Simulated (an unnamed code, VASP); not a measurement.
## Two plane-wave programs on BAsCl2

```
B As Cl
1.0
     3.50219    0.00000    0.00000
    -1.75110    3.03299    0.00000
     0.00000    0.00000   33.29333
B As Cl
1 1 2
Direct
  0.33333 0.66667 0.49025
  0.66667 0.33333 0.47102
  0.33333 0.66667 0.54460
  0.66667 0.33333 0.40593
```

The cell was built by a generator and needn't be a form met in nature.

Alike in both runs: functional PBE; dispersion D3(BJ); k mesh 9 × 9 × 1; occupations gaussian, width 0.02 eV; no spin polarisation.

The unnamed code relaxed the structure, and its values are those at the end. VASP's run is a single point on that final structure, the one shown.

```csv
,VASP,unnamed code
version,VASP 6.6.1,unnamed code
potentials or method,"VASP PAW PBE potentials, release 64 (B, As, Cl)","scalar-relativistic, plane waves, PAW"
plane-wave cutoff (eV),520,420
valence electrons in the cell,22,32
```

|  | VASP | unnamed code | unnamed code less VASP |
| --- | --- | --- | --- |
| gap on the k mesh at the Fermi level (eV) | 1.67 | 1.66 | -0.013 |
| least direct gap on the mesh (eV) | 1.67 | 1.66 | -0.013 |
| rms of the force components (eV/Å) | 0.027 | 0.000 | -0.0267 |

With one functional, cell and mesh, what is left measures potentials, basis and numerics. The two sets of potentials don't hold the same shells in valence.
